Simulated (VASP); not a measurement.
# Re (P6_3/mmc) in VASP: further runs

The runs below take Re through single point, with PBE.

Program: VASP 6.6.1. These are calculated values, not measurements. Logs are shortened: lines on timing, memory, paths and dates and some standing lists are left out, and cuts for length are marked.

### Step 1. The structure

The structure is hexagonal, space group P6_3/mmc (No. 194). The conventional cell has a = 2.754 Å, b = 2.754 Å, c = 4.504 Å, α = 90.00°, β = 90.00°, γ = 120.00°. Re (site symmetry -6m2) is surrounded by 12 Re at 2.75 to 2.76 Å.

The cell was built by a generator and needn't be a form met in nature.

### Step 2. Single point, PBE

File INCAR:

```
PREC     = Accurate       # precision mode
ENCUT    = 520            # plane-wave cutoff, eV
EDIFF    = 1E-7           # SCF threshold, eV
ISMEAR   = -1             # smearing method
SIGMA    = 0.1            # smearing width, eV
LREAL    = False          # projectors in reciprocal space
LASPH    = True           # aspherical terms in the spheres
NELM     = 60             # most SCF steps
ALGO     = Normal         # electronic algorithm
ISIF     = 2              # what is computed and relaxed
LWAVE    = False          # write WAVECAR
LCHARG   = False          # write CHGCAR
GGA      = PE             # functional
NBANDS   = 14             # bands
```

File KPOINTS:

```
Automatic mesh
0
Gamma
  18 18 7
```

File POSCAR:

```
Re
1.0
    2.7540000000      0.0000000000      0.0000000000
   -1.3770000000      2.3850339620      0.0000000000
    0.0000000000      0.0000000000      4.5037509858
Re
2
Direct
    0.0000000000      0.0000000000      0.0000000000
    0.3333333333      0.6666666667      0.5000000000
```

Potentials or basis: VASP PAW PBE potentials, release 64 (Re).

Started as:

```console
$ cat potpaw_PBE.64/Re/POTCAR > POTCAR
$ mpirun -np 1 vasp_std > vasp.out
```

OUTCAR:

```text
PREC = Accurate
   ENCUT = 520
   EDIFF = 1E-7
   ISMEAR = -1
   LREAL = False
   LASPH = True
   NELM = 60
   ISIF = 2
   GGA = PE

 ion  position               nearest neighbor table
   1  0.000  0.000  0.000-   2 2.76   2 2.76   2 2.76   2 2.76   2 2.76   2 2.76
   2  0.333  0.667  0.500-   1 2.76   1 2.76   1 2.76   1 2.76   1 2.76   1 2.76

  LATTYP: Found a hexagonal cell.
 ALAT       =     2.7540000000
 C/A-ratio  =     1.6353489418

  Lattice vectors:

 A1 = (   2.7540000000,   0.0000000000,   0.0000000000)
 A2 = (  -1.3770000000,   2.3850339620,   0.0000000000)
 A3 = (   0.0000000000,   0.0000000000,   4.5037509858)

Analysis of symmetry for initial positions (statically):
=====================================================================
 Subroutine PRICEL returns:
 Original cell was already a primitive cell.

 Routine SETGRP: Setting up the symmetry group for a
 hexagonal supercell.

 Subroutine GETGRP returns: Found 24 space group operations
 (whereof 12 operations were pure point group operations)
 out of a pool of 24 trial point group operations.

The static configuration has the point symmetry D_3h.
 The point group associated with its full space group is D_6h.

Analysis of symmetry for dynamics (positions and initial velocities):
=====================================================================
 Subroutine PRICEL returns:
 Original cell was already a primitive cell.

 Routine SETGRP: Setting up the symmetry group for a
 hexagonal supercell.

 Subroutine GETGRP returns: Found 24 space group operations
 (whereof 12 operations were pure point group operations)
 out of a pool of 24 trial point group operations.

The dynamic configuration has the point symmetry D_3h.
 The point group associated with its full space group is D_6h.

 Subroutine INISYM returns: Found 24 space group operations
 (whereof 12 operations are pure point group operations),
 and found     1 'primitive' translations

----------------------------------------------------------------------------------------

                                     Primitive cell

  volume of cell :      29.5824

  direct lattice vectors                    reciprocal lattice vectors
     2.754000000  0.000000000  0.000000000     0.363108206  0.209640621  0.000000000
    -1.377000000  2.385033962  0.000000000     0.000000000  0.419281241  0.000000000
     0.000000000  0.000000000  4.503750986     0.000000000  0.000000000  0.222037143

  length of vectors
[... 87 lines left out ...]
   NFREE  =      0    steps in history (QN), initial steepest desc. (CG)
   ISIF   =      2    stress and relaxation
   ISYM   =      2    0-nonsym 1-usesym 2-fastsym
   POTIM  = 0.5000    time-step for ionic-motion
   TEBEG  =    0.0;   TEEND  =   0.0 temperature during run
   PSTRESS=    0.0 pullay stress
   NELECT =      14.0000    total number of electrons
   NUPDOWN=      -1.0000    fix difference up-down
   EMIN   =  10.00;   EMAX   =-10.00  energy-range for DOS
   EFERMI =   0.00;   METHOD = LEGACY
   ISMEAR =    -1;   SIGMA  =   0.10  broadening in eV -4-tet -1-fermi 0-gaus
   EFERMI_NEDOS =   21; number of points for ismear=-14 and -15
   IALGO  =     38    algorithm
   IMIX   =      4    mixing-type and parameters
     AMIX     =   0.40;   BMIX     =  1.00
     AMIX_MAG =   1.60;   BMIX_MAG =  1.00
  volume/ion in A,a.u.               =      14.79        99.82
  Fermi-wavevector in a.u.,A,eV,Ry     =   1.275772  2.410860 22.144779  1.627595
  Thomas-Fermi vector in A             =   2.408466
   LORBIT       =      0    0 simple, 1 ext, 2 COOP (PROOUT), +10 PAW based schemes
   GGA     = PE    functional components
   LHFCALC =     F    Hartree Fock is set to
   AEXX    =    0.0000 exact exchange contribution
   IVDW    =     0    specifies the selected vdW correction
   LEPSILON=     F    determine dielectric tensor
   LRPA    =     F    only Hartree local field effects (RPA)
 non-spin polarized calculation
  energy-cutoff  :      520.00
  volume of cell :       29.58
 maximum number of plane-waves:       807
   NGX = 11   NGY = 11   NGZ = 17

 number of electron      14.0000000 magnetization

 Free energy of the ion-electron system (eV)
  ---------------------------------------------------
  ext. energy  EPLUGINS =         0.00000000
  ---------------------------------------------------
  free energy    TOTEN  =       -24.87083805 eV

  energy without entropy =      -24.81955791  energy(sigma->0) =      -24.84519798

 E-fermi :   7.8410     XC(G=0): -13.7018

 val. band max:        7.8313152159   @ k =   0.4444   0.1111   0.2857
 cond. band min:       7.8543337563   @ k =   0.3889   0.1667   0.2857
 fundamental gap:      0.0230185404
 Fermi energy:         7.8410001807

 k-point     1 :       0.0000    0.0000    0.0000
  band No.  band energies     occupation
      1      -2.0094      2.00000
      2       1.2168      2.00000
      3       6.1055      2.00000
      4       6.2787      2.00000
      5       6.2787      2.00000
      6       7.0722      1.99908
      7       7.0722      1.99908
      8       8.1256      0.10974
      9       8.1256      0.10974
     10       8.2884      0.02254
     11      11.1684      0.00000
     12      11.1684      0.00000
     13      17.6226      0.00000
     14      22.0313      0.00000
[... 377 lines left out ...]
      1       2.2804      2.00000
      2       2.4153      2.00000
      3       2.7198      2.00000
      4       5.5856      2.00000
      5       5.8122      2.00000
      6       6.3874      2.00000
      7       7.1263      1.99843
      8      10.9802      0.00000
      9      11.6431      0.00000
     10      11.7791      0.00000
     11      13.4958      0.00000
     12      16.2824      0.00000
     13      17.9091      0.00000
     14      19.1348      0.00000

 [... further k-points ...]
[... 5 lines left out ...]
  --------------------------------------------------------------------------------------
  -------------------------------------------------------------------------------------
  Total        1.0738160      1.0738160     -0.0991797      0.0000000      0.0000000      0.0000000
  in kB       58.1577503     58.1577503     -5.3715586      0.0000000      0.0000000      0.0000000
  external PRESSURE =      36.9813140 kB  Pullay stress =       0.0000000 kB

 VOLUME and BASIS-vectors are now :
 -----------------------------------------------------------------------------
  energy-cutoff  :      520.00
  volume of cell :       29.58
      direct lattice vectors                 reciprocal lattice vectors
     2.754000000  0.000000000  0.000000000     0.363108206  0.209640621  0.000000000
    -1.377000000  2.385033962  0.000000000     0.000000000  0.419281241  0.000000000
     0.000000000  0.000000000  4.503750986     0.000000000  0.000000000  0.222037143

 POSITION                                       TOTAL-FORCE (eV/Angst)
 -----------------------------------------------------------------------------------
      0.00000      0.00000      0.00000        -0.000000     -0.000000      0.000000
     -0.00000      1.59002      2.25188         0.000000      0.000000      0.000000
 -----------------------------------------------------------------------------------
    total drift:                                0.000000     -0.000000     -0.000000

  FREE ENERGIE OF THE ION-ELECTRON SYSTEM (eV)
  ---------------------------------------------------
  free  energy   TOTEN  =       -24.8708380530 eV

  energy  without entropy=      -24.8195579116  energy(sigma->0) =      -24.84519798
```

OSZICAR:

```text
N       E                     dE             d eps       ncg     rms          rms(c)
DAV:   1     0.218919139451E+02    0.21892E+02   -0.68782E+03  8288   0.123E+03
DAV:   2    -0.252565654662E+02   -0.47148E+02   -0.41854E+02  6768   0.279E+02
DAV:   3    -0.262709180630E+02   -0.10144E+01   -0.98251E+00  6492   0.436E+01
DAV:   4    -0.262806105988E+02   -0.96925E-02   -0.96836E-02  6384   0.296E+00
DAV:   5    -0.262808124432E+02   -0.20184E-03   -0.20183E-03  6406   0.740E-01    0.423E+01
DAV:   6    -0.252362217559E+02    0.10446E+01   -0.80467E-01  7176   0.252E+01    0.172E+01
DAV:   7    -0.248842173746E+02    0.35200E+00   -0.55450E-01  7248   0.203E+01    0.657E-01
DAV:   8    -0.248716702170E+02    0.12547E-01   -0.84717E-03  7326   0.100E+00    0.204E-01
DAV:   9    -0.248708189470E+02    0.85127E-03   -0.50351E-04  7860   0.271E-01    0.386E-02
DAV:  10    -0.248708366612E+02   -0.17714E-04   -0.37203E-05  6330   0.422E-02    0.130E-02
DAV:  11    -0.248708387145E+02   -0.20532E-05   -0.93491E-07  6420   0.229E-02    0.204E-03
DAV:  12    -0.248708381033E+02    0.61118E-06   -0.12221E-07  4180   0.897E-03    0.888E-04
DAV:  13    -0.248708380530E+02    0.50257E-07   -0.34276E-08  3428   0.406E-03
   1 F= -.24870838E+02 E0= -.24845198E+02  d E =-.512801E-01
```

It took 42 s on 1 thread of AMD EPYC 7R13 (Zen 3), shared host; peak memory 0.15 GiB.

Results:

| Property | Result |
| --- | --- |
| Free energy | -24.8708 eV |
| Pressure | 3.7 GPa |
| Band gap on the k mesh | none (metal or under the smearing width) |

Stress tensor (GPa, compression positive):
```
 5.82  0.00  0.00
 0.00  5.82  0.00
 0.00  0.00 -0.54
```

Levels at points of the mesh, in eV from the Fermi level:
| k point | band 3 | band 4 | band 5 | band 6 | band 7 | band 8 | band 9 | band 10 | band 11 | band 12 |
| --- | --- | --- | --- | --- | --- | --- | --- | --- | --- | --- |
| (0.00, 0.00, 0.00) | -1.74 | -1.56 | -1.56 | -0.77 | -0.77 | 0.28 | 0.28 | 0.45 | 3.33 | 3.33 |
| (0.50, 0.00, 0.00) | -5.25 | -1.84 | -1.70 | -1.48 | -0.70 | 4.02 | 4.24 | 4.52 | 6.01 | 7.02 |

Spin-orbit coupling is left out, which matters for the levels of Re.

### Step 3. Single point, PBE

File INCAR:

```
SYSTEM = Re
  ALGO = Normal
  EDIFF = 1E-7
  ENCUT = 520
  GGA = PE
  ISIF = 2
  ISMEAR = -1
  LASPH = .TRUE.
  LCHARG = .FALSE.
  LREAL = .FALSE.
  LWAVE = .FALSE.
  NBANDS = 14
  NELM = 60
  PREC = Accurate
  SIGMA = 0.1
```

File KPOINTS:

```
k-points
0
G
  18 18 7
  0 0 0
```

Edit POSCAR of step 2 so:

```diff
@@ -4,3 +4,3 @@
    -1.3770000000      2.3850339620      0.0000000000
-    0.0000000000      0.0000000000      4.5037509858
+    0.0000000000      0.0000000000      4.4981140794
 Re
```

Potentials or basis: VASP PAW PBE potentials, release 64 (Re).

Started as:

```console
$ cat potpaw_PBE.64/Re/POTCAR > POTCAR
$ mpirun -np 1 vasp_std > vasp.out
```

Wall time 52 s (1 thread of AMD EPYC 7R13 (Zen 3), shared host); peak memory 0.15 GiB.

The run converged. Its results:

| Item | Value |
| --- | --- |
| Free energy | -24.8708 eV |
| Pressure | 4.2 GPa |
| Band gap on the k mesh | none (metal or under the smearing width) |

Stress tensor (GPa, compression positive):
```
6.11 0.00 0.00
0.00 6.11 0.00
0.00 0.00 0.32
```

Levels at points of the mesh, in eV from the Fermi level:
| k point | band 5 | band 6 | band 7 | band 8 | band 9 | band 10 |
| --- | --- | --- | --- | --- | --- | --- |
| (0.00, 0.00, 0.00) | -1.57 | -0.77 | -0.77 | 0.28 | 0.28 | 0.47 |
| (0.50, 0.00, 0.00) | -1.70 | -1.47 | -0.69 | 4.02 | 4.26 | 4.52 |
